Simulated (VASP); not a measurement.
Here is the system:

```yaml
crystal:
  lattice:
    - [-2.71140, 2.71140, 5.25661]
    - [2.71140, -2.71140, 5.25661]
    - [2.71140, 2.71140, -5.25661]
  atoms:
    - { symbol: Zn, position: [0.00000, 0.00000, 0.00000] }
    - { symbol: Zn, position: [0.75000, 0.25000, 0.50000] }
    - { symbol: Si, position: [0.50000, 0.50000, 0.00000] }
    - { symbol: Si, position: [0.25000, 0.75000, 0.50000] }
    - { symbol: P, position: [0.87500, 0.85692, 0.48192] }
    - { symbol: P, position: [0.14308, 0.62500, 0.01808] }
    - { symbol: P, position: [0.37500, 0.39308, 0.51808] }
    - { symbol: P, position: [0.60692, 0.12500, 0.98192] }
```

Computed with PBE GGA, VASP's PBE PAW potentials (set 64) (plane waves; VASP 6.6.1). Numerical set-up: 400 eV cut-off, 7×7×7 Γ-centred mesh, tetrahedra with Blöchl corrections, potentials Zn Si P.

Task: Tabulate the total density of states (states/eV per cell) against energy (eV; zero at the valence-band maximum or, without a gap, the Fermi level).

Result: 
(E (eV), DOS (states/eV)): (-9.92, 0.00); (-9.71, 0.00); (-9.51, 0.00); (-9.40, 0.00); (-9.20, 0.00); (-8.99, 0.00); (-8.79, 0.00); (-8.58, 0.00); (-8.48, 0.01); (-8.27, 0.30); (-8.06, 0.59); (-7.86, 1.17); (-7.65, 2.84); (-7.45, 3.69); (-7.34, 3.71); (-7.14, 5.33); (-6.93, 3.00); (-6.73, 30.2); (-6.52, 49.9); (-6.42, 27.6); (-6.21, 3.96); (-6.00, 3.18); (-5.80, 2.60); (-5.59, 1.98); (-5.49, 1.66); (-5.28, 1.89); (-5.08, 1.89); (-4.87, 2.37); (-4.67, 4.84); (-4.56, 3.09); (-4.36, 2.25); (-4.15, 5.36); (-3.94, 4.21); (-3.74, 4.95); (-3.53, 4.89); (-3.43, 6.41); (-3.22, 3.62); (-3.02, 3.25); (-2.81, 2.80); (-2.61, 4.11); (-2.50, 5.25); (-2.30, 4.28); (-2.09, 7.09); (-1.89, 3.11); (-1.68, 3.29); (-1.58, 6.41); (-1.37, 3.38); (-1.16, 4.20); (-0.96, 4.76); (-0.75, 3.24); (-0.55, 5.19); (-0.44, 3.13); (-0.24, 0.79); (-0.03, 0.02); (0.17, 0.00); (0.38, 0.00); (0.48, 0.00); (0.69, 0.00); (0.90, 0.00); (1.10, 0.00); (1.31, 0.00); (1.41, 0.03); (1.62, 0.46); (1.82, 1.60); (2.03, 2.14); (2.23, 4.39); (2.34, 6.58); (2.54, 5.12); (2.75, 6.70); (2.96, 6.75); (3.16, 4.00); (3.37, 3.51); (3.47, 3.51); (3.68, 2.21); (3.88, 3.44); (4.09, 1.91); (4.29, 0.34); (4.40, 0.11); (4.60, 0.00); (4.81, 0.00)
Within 2 eV below the valence-band maximum the largest weight inside VASP's projection spheres is P p, then Zn p.

The compound is ZnSiP2 in the chalcopyrite structure. It was relaxed first.
